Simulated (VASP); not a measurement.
# Si5Br: work function with HSE06

Slab: Si5Br, a slab with vacuum.

```
CELL_PARAMETERS angstrom
3.86690 0.00000 0.00000
-1.93345 3.34883 0.00000
0.00000 0.00000 31.91853
ATOMIC_POSITIONS crystal
Si 0.00000 0.00000 0.29007
Si 0.66667 0.33333 0.31422
Si 0.66667 0.33333 0.38854
Si 0.33333 0.66667 0.41335
Si 0.33333 0.66667 0.48760
Si 0.00000 0.00000 0.51241
Si 0.00000 0.00000 0.58665
Si 0.66667 0.33333 0.61146
Si 0.66667 0.33333 0.68578
Si 0.33333 0.66667 0.70993
Br 0.33333 0.66667 0.78021
Br 0.00000 0.00000 0.21979
```

The cell was built by a generator and needn't be a form met in nature.

```json
{
 "Program": "VASP 6.6.1",
 "Task": "work function",
 "Functional": "HSE06",
 "Potentials or basis": "VASP PAW PBE potentials, release 64 (Si, Br)",
 "Cutoff": "520 eV",
 "k mesh": "6 × 6 × 1",
 "Occupations": "gaussian, width 0.03 eV",
 "Spin": "no spin polarisation",
 "Grid for exact exchange (PRECFOCK)": "Fast",
 "Dipole correction": "yes",
 "Screening parameter": "0.2 1/A",
 "Further INCAR settings": "ALGO = Normal; EDIFF = 1e-07"
}
```

The largest force is 0.351 eV/Å and the band gap on the k mesh is 1.44 eV, indirect (least direct gap 2.22 eV). The ionisation potential of the upper face is 5.86 eV.

Forces in eV/Å, atoms in the order of the input:
```
Si   0.000  0.000 -0.166
Si   0.000  0.000 -0.016
Si   0.000  0.000  0.013
Si   0.000  0.000  0.000
Si   0.000  0.000  0.013
Si   0.000  0.000 -0.013
Si   0.000  0.000  0.000
Si   0.000  0.000 -0.013
Si   0.000  0.000  0.016
Si   0.000  0.000  0.166
Br   0.000  0.000 -0.351
Br   0.000  0.000  0.351
```

Levels at points of the mesh, in eV from the valence-band top:
```tsv
k point	band 23	band 24	band 25	band 26	band 27	band 28	band 29	band 30	band 31	band 32
(0.00, 0.00, 0.00)	-0.54	-0.17	-0.17	0.00	0.00	2.22	2.37	2.57	2.92	3.13
(0.50, 0.00, 0.00)	-2.34	-1.81	-1.73	-1.28	-1.16	1.44	1.72	1.86	2.20	2.33
```

Wall time 17 min on 8 MPI ranks on Intel(R) Xeon(R) Platinum 8559C (Emerald Rapids), on a shared host, peak memory 0.73 GiB a rank.

Caveat: the PAW data sets were made with another functional, which shifts forces and pressure a little.
